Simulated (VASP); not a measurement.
# In3P (Cmcm) in VASP: a series of runs

In3P is run at these levels: PBE; tasks: single point, relaxation of cell and atoms.

Program: VASP 6.6.1. These are calculated values, not measurements. Logs are shortened: lines on timing, memory, paths and dates and some standing lists are left out, and cuts for length are marked.

## 1. The cell of the first run

The structure is orthorhombic, space group Cmcm (No. 63). The conventional cell has a = 6.949 Å, b = 10.386 Å, c = 4.691 Å, α = 90.00°, β = 90.00°, γ = 90.00°. In (site symmetry m2m) has 8 In at 2.90 to 3.17 Å and 4 P at 3.08 to 3.50 Å within 3.8 Å. In (site symmetry m) has 7 In at 2.90 to 3.17 Å and 4 P at 3.09 to 3.20 Å within 3.8 Å. P (site symmetry m2m) has 12 In at 3.08 to 3.50 Å and 2 P at 3.61 Å within 4.1 Å.

## 2. Single point, PBE

INCAR

```
PREC = Accurate
ENCUT = 520
EDIFF = 1E-6
ISMEAR = 0
SIGMA = 0.1
LREAL = F
LASPH = T
NELM = 100
ALGO = Normal
ISIF = 2
LWAVE = F
LCHARG = T
GGA = PE
LELF = T
LVHAR = T
NBANDS = 54
```

KPOINTS

```
Automatic mesh
0
Gamma
  4 4 4
```

POSCAR

```
In3P
1.0
    3.4742641925     -5.1930540521      0.0000000000
    3.4742641925      5.1930540521      0.0000000000
    0.0000000000      0.0000000000      4.6907213299
In P
6 2
Direct
    0.1751000000      0.8249000000      0.2500000000
    0.8249000000      0.1751000000      0.7500000000
    0.1179000000      0.3079000000      0.2500000000
    0.8821000000      0.6921000000      0.7500000000
    0.3079000000      0.1179000000      0.7500000000
    0.6921000000      0.8821000000      0.2500000000
    0.6321000000      0.3679000000      0.2500000000
    0.3679000000      0.6321000000      0.7500000000
```

Potentials or basis: VASP PAW PBE potentials, release 64 (In_d, P).

Launch:

```console
$ cat potpaw_PBE.64/In_d/POTCAR potpaw_PBE.64/P/POTCAR > POTCAR
$ mpirun -np 1 vasp_std > vasp.out
```

OUTCAR:

```text
PREC = Accurate
   ENCUT = 520
   EDIFF = 1E-6
   ISMEAR = 0
   LREAL = F
   LASPH = T
   NELM = 100
   ISIF = 2
   GGA = PE

 ion  position               nearest neighbor table
   1  0.175  0.825  0.250-   4 2.90   5 2.90   4 2.90   5 2.90   8 3.08   8 3.08   6 3.11   3 3.11
                             6 3.17   3 3.17
   2  0.825  0.175  0.750-   3 2.90   6 2.90   3 2.90   6 2.90   7 3.08   7 3.08   4 3.11   5 3.11
                             4 3.17   5 3.17
   3  0.118  0.308  0.250-   2 2.90   2 2.90   6 2.96   5 3.07   5 3.07   7 3.09   8 3.10   8 3.10
                             1 3.11   1 3.17   7 3.20   6 3.99   4 4.02   4 4.02
   4  0.882  0.692  0.750-   1 2.90   1 2.90   5 2.96   6 3.07   6 3.07   8 3.09   7 3.10   7 3.10
                             2 3.11   2 3.17   8 3.20   5 3.99   3 4.02   3 4.02
   5  0.308  0.118  0.750-   1 2.90   1 2.90   4 2.96   3 3.07   3 3.07   8 3.09   7 3.10   7 3.10
                             2 3.11   2 3.17   8 3.20   4 3.99   6 4.02   6 4.02
   6  0.692  0.882  0.250-   2 2.90   2 2.90   3 2.96   4 3.07   4 3.07   7 3.09   8 3.10   8 3.10
                             1 3.11   1 3.17   7 3.20   3 3.99   5 4.02   5 4.02
   7  0.632  0.368  0.250-   2 3.08   2 3.08   6 3.09   3 3.09   4 3.10   4 3.10   5 3.10   5 3.10
                             3 3.20   6 3.20
   8  0.368  0.632  0.750-   1 3.08   1 3.08   4 3.09   5 3.09   3 3.10   3 3.10   6 3.10   6 3.10
                             5 3.20   4 3.20

  LATTYP: Found a base centered orthorhombic cell.
 ALAT       =     6.9485283850
 B/A-ratio  =     1.4947205406
 C/A-ratio  =     0.6750668732

  Lattice vectors:

 A1 = (   3.4742641925,  -5.1930540521,   0.0000000000)
 A2 = (   3.4742641925,   5.1930540521,   0.0000000000)
 A3 = (   0.0000000000,   0.0000000000,   4.6907213299)

Analysis of symmetry for initial positions (statically):
=====================================================================
 Subroutine PRICEL returns:
 Original cell was already a primitive cell.

 Routine SETGRP: Setting up the symmetry group for a
 base centered orthorhombic supercell.

 Subroutine GETGRP returns: Found  8 space group operations
 (whereof  4 operations were pure point group operations)
 out of a pool of  8 trial point group operations.

The static configuration has the point symmetry C_2h.
 The point group associated with its full space group is D_2h.

Analysis of symmetry for dynamics (positions and initial velocities):
=====================================================================
 Subroutine PRICEL returns:
 Original cell was already a primitive cell.

 Routine SETGRP: Setting up the symmetry group for a
 base centered orthorhombic supercell.

 Subroutine GETGRP returns: Found  8 space group operations
 (whereof  4 operations were pure point group operations)
 out of a pool of  8 trial point group operations.

The dynamic configuration has the point symmetry C_2h.
 The point group associated with its full space group is D_2h.

 Subroutine INISYM returns: Found  8 space group operations
 (whereof  4 operations are pure point group operations),
 and found     1 'primitive' translations

----------------------------------------------------------------------------------------

                                     Primitive cell

  volume of cell :     169.2604

  direct lattice vectors                    reciprocal lattice vectors
     3.474264193 -5.193054052  0.000000000     0.143915365 -0.096282456  0.000000000
     3.474264193  5.193054052  0.000000000     0.143915365  0.096282456  0.000000000
     0.000000000  0.000000000  4.690721330     0.000000000  0.000000000  0.213186828

  length of vectors
     6.248065466  6.248065466  4.690721330     0.173152949  0.173152949  0.213186828

  position of ions in fractional coordinates (direct lattice)
     0.175100000  0.824900000  0.250000000
     0.824900000  0.175100000  0.750000000
     0.117900000  0.307900000  0.250000000
     0.882100000  0.692100000  0.750000000
     0.307900000  0.117900000  0.750000000
     0.692100000  0.882100000  0.250000000
     0.632100000  0.367900000  0.250000000
     0.367900000  0.632100000  0.750000000

  ion indices of the primitive-cell ions
   primitive index   ion index
                 1           1
                 2           2
                 3           3
                 4           4
                 5           5
                 6           6
                 7           7
                 8           8

----------------------------------------------------------------------------------------

 KPOINTS: Automatic mesh

Automatic generation of k-mesh.
 Grid dimensions read from file:
 generate k-points for:    4    4    4

 Generating k-lattice:

  Cartesian coordinates                     Fractional coordinates (reciprocal lattice)
     0.035978841 -0.024070614  0.000000000     0.250000000  0.000000000  0.000000000
[... 33 lines left out ...]
 SYSTEM =  unknown system
   PREC   = accura    normal or accurate (medium, high low for compatibility)
   ISTART =      0    job   : 0-new  1-cont  2-samecut
   ICHARG =      2    charge: 1-file 2-atom 10-const
   ISPIN  =      1    spin polarized calculation?
   LNONCOLLINEAR =      F non collinear calculations
   LSORBIT =      F    spin-orbit coupling
   LASPH  =      T    aspherical Exc in radial PAW
   ENCUT  =  520.0 eV  38.22 Ry    6.18 a.u.  11.62 11.62  8.72*2*pi/ulx,y,z
   NELM   =    100;   NELMIN=  2; NELMDL= -5     # of ELM steps
   EDIFF  = 0.1E-05   stopping-criterion for ELM
   LREAL  =      F    real-space projection
   EDIFFG = 0.1E-04   stopping-criterion for IOM
   NSW    =      0    number of steps for IOM
   IBRION =     -1    ionic relax: 0-MD 1-quasi-New 2-CG
   NFREE  =      0    steps in history (QN), initial steepest desc. (CG)
   ISIF   =      2    stress and relaxation
   ISYM   =      2    0-nonsym 1-usesym 2-fastsym
   POTIM  = 0.5000    time-step for ionic-motion
   TEBEG  =    0.0;   TEEND  =   0.0 temperature during run
   PSTRESS=    0.0 pullay stress
   NELECT =      88.0000    total number of electrons
   NUPDOWN=      -1.0000    fix difference up-down
   EMIN   =  10.00;   EMAX   =-10.00  energy-range for DOS
   EFERMI =   0.00;   METHOD = LEGACY
   ISMEAR =     0;   SIGMA  =   0.10  broadening in eV -4-tet -1-fermi 0-gaus
   EFERMI_NEDOS =   21; number of points for ismear=-14 and -15
   IALGO  =     38    algorithm
   IMIX   =      4    mixing-type and parameters
     AMIX     =   0.40;   BMIX     =  1.00
     AMIX_MAG =   1.60;   BMIX_MAG =  1.00
  volume/ion in A,a.u.               =      21.16       142.78
  Fermi-wavevector in a.u.,A,eV,Ry     =   1.316388  2.487613 23.577232  1.732878
  Thomas-Fermi vector in A             =   2.446504
   LORBIT       =      0    0 simple, 1 ext, 2 COOP (PROOUT), +10 PAW based schemes
   GGA     = PE    functional components
   LHFCALC =     F    Hartree Fock is set to
   AEXX    =    0.0000 exact exchange contribution
   IVDW    =     0    specifies the selected vdW correction
   LEPSILON=     F    determine dielectric tensor
   LRPA    =     F    only Hartree local field effects (RPA)
 non-spin polarized calculation
 Gauss-broadening in eV      SIGMA  =   0.10
  energy-cutoff  :      520.00
  volume of cell :      169.26
 maximum number of plane-waves:      4585
 NGX is ok and might be reduce to    48
   NGX = 23   NGY = 23   NGZ = 17

 number of electron      88.0000001 magnetization

 Free energy of the ion-electron system (eV)
  ---------------------------------------------------
  ext. energy  EPLUGINS =         0.00000000
  ---------------------------------------------------
  free energy    TOTEN  =       -22.79381004 eV

  energy without entropy =      -22.75963552  energy(sigma->0) =      -22.77672278

 E-fermi :   8.8266     XC(G=0): -10.9142

 val. band max:        8.8106805880   @ k =   0.2500   0.2500   0.5000
 cond. band min:       8.8631041942   @ k =   0.2500   0.0000   0.0000
 fundamental gap:      0.0524236062
 Fermi energy:         8.8265889355

 k-point     1 :       0.0000    0.0000    0.0000
  band No.  band energies     occupation
      1      -6.3279      2.00000
      2      -6.3170      2.00000
      3      -6.2933      2.00000
      4      -6.2544      2.00000
      5      -6.2393      2.00000
      6      -6.2252      2.00000
[... 46 lines left out ...]
     53      13.0474      0.00000
     54      13.1128      0.00000
[... 1138 lines left out ...]
     53      13.2154      0.00000
     54      13.2154      0.00000

------------------------ aborting loop because EDIFF is reached ----------------------------------------

  FORCE on cell =-STRESS in cart. coord.  units (eV):
  Direction    XX          YY          ZZ          XY          YZ          ZX
  --------------------------------------------------------------------------------------
  -------------------------------------------------------------------------------------
  Total        9.1920827     11.6237023     13.1856584      0.0000000     -0.0000000      0.0000000
  in kB       87.0100046    110.0271210    124.8122151      0.0000000     -0.0000000      0.0000000
  external PRESSURE =     107.2831136 kB  Pullay stress =       0.0000000 kB

 VOLUME and BASIS-vectors are now :
 -----------------------------------------------------------------------------
  energy-cutoff  :      520.00
  volume of cell :      169.26
      direct lattice vectors                 reciprocal lattice vectors
     3.474264193 -5.193054052  0.000000000     0.143915365 -0.096282456  0.000000000
     3.474264193  5.193054052  0.000000000     0.143915365  0.096282456  0.000000000
     0.000000000  0.000000000  4.690721330     0.000000000  0.000000000  0.213186828

 POSITION                                       TOTAL-FORCE (eV/Angst)
 -----------------------------------------------------------------------------------
      3.47426      3.37445      1.17268         0.000000     -1.008179     -0.000000
      3.47426     -3.37445      3.51804         0.000000      1.008179      0.000000
      1.47934      0.98668      1.17268         1.638597      0.050412      0.000000
      5.46919     -0.98668      3.51804        -1.638597     -0.050412     -0.000000
      1.47934     -0.98668      3.51804         1.638597     -0.050412     -0.000000
      5.46919      0.98668      1.17268        -1.638597      0.050412      0.000000
      3.47426     -1.37200      1.17268         0.000000      0.054487     -0.000000
      3.47426      1.37200      3.51804         0.000000     -0.054487      0.000000
 -----------------------------------------------------------------------------------
    total drift:                                0.000000     -0.000000     -0.000000

  FREE ENERGIE OF THE ION-ELECTRON SYSTEM (eV)
  ---------------------------------------------------
  free  energy   TOTEN  =       -22.7938100412 eV

  energy  without entropy=      -22.7596355242  energy(sigma->0) =      -22.77672278
```

It took 1.7 min on 1 thread of Intel Xeon 6975P-C (Granite Rapids), shared host; peak memory 0.35 GiB.

Results:

```
Free energy            : -22.7938 eV
Pressure               : 10.7 GPa
Largest force          : 1.639 eV/Å
Band gap on the k mesh : zero (bands 44 and 45 overlap by 0.83 eV)
```

Forces in eV/Å, atoms in the order of the input:
```
In   0.000 -1.008  0.000
In   0.000  1.008  0.000
In   1.639  0.050  0.000
In  -1.639 -0.050  0.000
In   1.639 -0.050  0.000
In  -1.639  0.050  0.000
P    0.000  0.054  0.000
P    0.000 -0.054  0.000
```

Caveat: spin-orbit coupling is left out, which moves the levels of the heavy elements; forces of over 1 eV/Å act on the atoms, so gaps and moduli don't describe the material at rest.

## 3. Single point, PBE

This run uses another cell than the first one, of 24.55 Å³/atom.

INCAR

```
SYSTEM = In3P
PREC = Accurate
ENCUT = 520
EDIFF = 1E-7
ISMEAR = 0
SIGMA = 0.1
LREAL = .False.
LASPH = .True.
NELM = 100
ALGO = Normal
ISIF = 2
LWAVE = .False.
LCHARG = .True.
GGA = PE
LELF = .True.
LVHAR = .True.
NBANDS = 54
```

KPOINTS

```
Automatic mesh
0
Gamma
  4 4 4
  0 0 0
```

POSCAR

```
In3P
1.0
    3.2376308272     -5.7860541498      0.0000000000
    3.2376308272      5.7860541498      0.0000000000
    0.0000000000      0.0000000000      5.2416895000
In P
6 2
Direct
    0.1877891782      0.8122108218      0.2500000000
    0.8122108218      0.1877891782      0.7500000000
    0.1731062523      0.3303039978      0.2500000000
    0.8268937477      0.6696960022      0.7500000000
    0.3303039978      0.1731062523      0.7500000000
    0.6696960022      0.8268937477      0.2500000000
    0.6478456039      0.3521543961      0.2500000000
    0.3521543961      0.6478456039      0.7500000000
```

Potentials or basis: VASP PAW PBE potentials, release 64 (In_d, P).

Launch:

```console
$ cat potpaw_PBE.64/In_d/POTCAR potpaw_PBE.64/P/POTCAR > POTCAR
$ mpirun -np 1 vasp_std > vasp.out
```

It took 3.4 min on 1 thread of Intel Xeon 6975P-C (Granite Rapids), shared host; peak memory 0.4 GiB.

It converged, with:

```
Free energy            : -24.7504 eV
Pressure               : 0.1 GPa
Largest force          : 0.011 eV/Å
Band gap on the k mesh : zero (bands 44 and 45 overlap by 1.58 eV)
```

Forces on the atoms (eV/Å):
```
In   0.000  0.011  0.000
In   0.000 -0.011  0.000
In  -0.004 -0.006  0.000
In   0.004  0.006  0.000
In  -0.004  0.006  0.000
In   0.004 -0.006  0.000
P    0.000  0.000  0.000
P    0.000  0.000  0.000
```

Stress tensor (GPa, compression positive):
```
0.07 0.00 0.00
0.00 0.15 0.00
0.00 0.00 0.23
```

Levels at points of the mesh, in eV from the Fermi level:
```csv
k point,band 41,band 42,band 43,band 44,band 45,band 46,band 47,band 48
"(0.00, 0.00, 0.00)",-1.56,-1.09,-0.45,-0.02,0.31,0.48,1.00,1.54
"(0.50, 0.00, 0.00)",-1.41,-1.37,-0.97,-0.75,-0.69,0.61,0.68,0.75
"(0.50, 0.50, 0.00)",-1.68,-0.92,-0.60,-0.42,-0.25,-0.16,0.57,1.23
"(0.00, 0.00, 0.50)",-3.05,-3.05,-2.88,-2.88,1.62,1.62,3.11,3.11
"(0.50, 0.00, 0.50)",-0.86,-0.86,-0.17,-0.17,0.94,0.94,1.57,1.57
"(0.50, 0.50, 0.50)",-0.86,-0.86,-0.81,-0.81,1.28,1.28,1.46,1.46
```

Caveat: spin-orbit coupling is left out, which moves the levels of the heavy elements.

## 4. Relaxation of cell and atoms, PBE

INCAR

```
SYSTEM = In3P
  PREC = Accurate
  ENCUT = 600
  EDIFF = 1E-6
  ISMEAR = 0
  SIGMA = 0.1
  LREAL = .FALSE.
  LASPH = .TRUE.
  NELM = 100
  ALGO = Normal
  ISIF = 3
  LWAVE = .FALSE.
  LCHARG = .FALSE.
  GGA = PE
  IBRION = 2
  NSW = 90
  EDIFFG = -0.04
```

KPOINTS

```
regular mesh
0
G
  4 4 4
  0 0 0
```

POSCAR

```
In3P
1.0
    3.4742641925     -5.1930540521      0.0000000000
    3.4742641925      5.1930540521      0.0000000000
    0.0000000000      0.0000000000      4.6907213299
In P
6 2
Direct
    0.1751000000      0.8249000000      0.2500000000
    0.8249000000      0.1751000000      0.7500000000
    0.1179000000      0.3079000000      0.2500000000
    0.8821000000      0.6921000000      0.7500000000
    0.3079000000      0.1179000000      0.7500000000
    0.6921000000      0.8821000000      0.2500000000
    0.6321000000      0.3679000000      0.2500000000
    0.3679000000      0.6321000000      0.7500000000
```

Launch:

```console
$ cat potpaw_PBE.64/In_d/POTCAR potpaw_PBE.64/P/POTCAR > POTCAR
$ mpirun -np 1 vasp_std > vasp.out
```

Run time: 19 min. Hardware: 1 thread of Intel Xeon 6975P-C (Granite Rapids), shared host; peak memory 0.41 GiB.

The run converged. Its results:

- Free energy: -24.7085 eV
- Relaxed volume: 24.92 Å³/atom
- Relaxed cell: a = 6.654 Å, b = 6.654 Å, c = 5.228 Å, α = 90.00°, β = 90.00°, γ = 120.52°
- Space group after relaxing (to 0.1 Å): Cmcm (No. 63)
- Energy gained by relaxing: 239.3 meV/atom
- Ionic steps: 13
- Pressure after relaxing: 0.0 GPa
- Largest force after relaxing: 0.038 eV/Å
- Band gap on the k mesh: zero (bands 44 and 45 overlap by 1.33 eV)

Forces in eV/Å, atoms in the order of the input:
```
In   0.000 -0.005  0.000
In   0.000  0.005  0.000
In   0.022 -0.031  0.000
In  -0.022  0.031  0.000
In   0.022  0.031  0.000
In  -0.022 -0.031  0.000
P    0.000  0.016  0.000
P    0.000 -0.016  0.000
```

Stress tensor (GPa, compression positive):
```
 0.07  0.00  0.00
 0.00 -0.12  0.00
 0.00  0.00 -0.09
```

The path:
| step | energy change (eV) | largest force (eV/Å) | pressure (GPa) | volume (Å³) |
| --- | --- | --- | --- | --- |
| 1 | 0.0000 | 1.6392 | 10.78 | 169.26 |
| 2 | -1.2622 | 0.7699 | -1.57 | 206.55 |
| 3 | -1.2636 | 0.7941 | -1.21 | 204.57 |
| 4 | -1.4624 | 0.6645 | -0.86 | 201.84 |
| 5 | -1.6969 | 0.4419 | 0.39 | 195.37 |
| 6 | -1.7036 | 0.5649 | 0.77 | 194.05 |
| 7 | -1.8277 | 0.4119 | 0.16 | 197.01 |
| 8 | -1.8804 | 0.2733 | -0.19 | 199.88 |
| 9 | -1.8818 | 0.2489 | -0.24 | 200.41 |
| 10 | -1.9110 | 0.0734 | 0.16 | 198.42 |
| 11 | -1.9125 | 0.0355 | 0.29 | 197.86 |
| 12 | -1.9138 | 0.0500 | -0.23 | 200.23 |
| 13 | -1.9143 | 0.0379 | -0.05 | 199.38 |

Final structure:
```cif
data_structure
_symmetry_space_group_name_H-M 'P 1'
_symmetry_Int_Tables_number 1
_cell_length_a 6.6540
_cell_length_b 6.6540
_cell_length_c 5.2278
_cell_angle_alpha 90.000
_cell_angle_beta 90.000
_cell_angle_gamma 120.523
_cell_volume 199.38
loop_
_atom_site_label
_atom_site_type_symbol
_atom_site_fract_x
_atom_site_fract_y
_atom_site_fract_z
_atom_site_occupancy
In1 In 0.17814 0.82186 0.25000 1
In2 In 0.82186 0.17814 0.75000 1
In3 In 0.17091 0.33954 0.25000 1
In4 In 0.82909 0.66046 0.75000 1
In5 In 0.33954 0.17091 0.75000 1
In6 In 0.66046 0.82909 0.25000 1
P1 P 0.62942 0.37058 0.25000 1
P2 P 0.37058 0.62942 0.75000 1
```

Levels at points of the mesh, in eV from the Fermi level:
```csv
k point,band 42,band 43,band 44,band 45,band 46,band 47
"(0.00, 0.00, 0.00)",-1.13,-0.38,-0.06,0.43,0.64,0.95
"(0.50, 0.00, 0.00)",-1.23,-0.92,-0.83,-0.72,0.46,0.56
"(0.50, 0.50, 0.00)",-1.01,-0.24,-0.14,0.17,0.18,0.52
"(0.00, 0.00, 0.50)",-2.83,-2.76,-2.76,1.39,1.39,3.17
"(0.50, 0.00, 0.50)",-0.94,-0.27,-0.27,0.61,0.61,1.72
"(0.50, 0.50, 0.50)",-0.89,-0.88,-0.88,1.46,1.46,1.77
```

Caveat: the volume moved by over 15 % at a fixed basis, so the end points are rough; spin-orbit coupling is left out, which moves the levels of the heavy elements.

## 5. Overview

```tsv
task	cell	cutoff (eV)	gap on the mesh (eV)	pressure (GPa)	largest force (eV/Å)
single point	a = 6.248, b = 6.248, c = 4.691 Å, angles 90.0, 90.0, 112.4°, 8 atoms, atomic positions A	520	none	10.7	1.64
single point	a = 6.630, b = 6.630, c = 5.242 Å, angles 90.0, 90.0, 121.5°, 8 atoms, atomic positions B	520	none	0.1	0.01
relaxation of cell and atoms	relaxed from a = 6.248, b = 6.248, c = 4.691 Å, angles 90.0, 90.0, 112.4°, 8 atoms, atomic positions A	600	none	0.0	0.04
```

Alike in all rows: level PBE; potentials or basis VASP PAW PBE potentials, release 64 (In_d, P); no spin polarisation; k mesh 4 × 4 × 4; smearing gaussian 0.1 eV.

Caveats: spin-orbit coupling is left out, which moves the levels of the heavy elements; forces of over 1 eV/Å act on the atoms, so gaps and moduli don't describe the material at rest (at least some runs); the volume moved by over 15 % at a fixed basis, so the end points are rough (at least some runs).

Absolute energies hang on the potentials; compare differences alone.
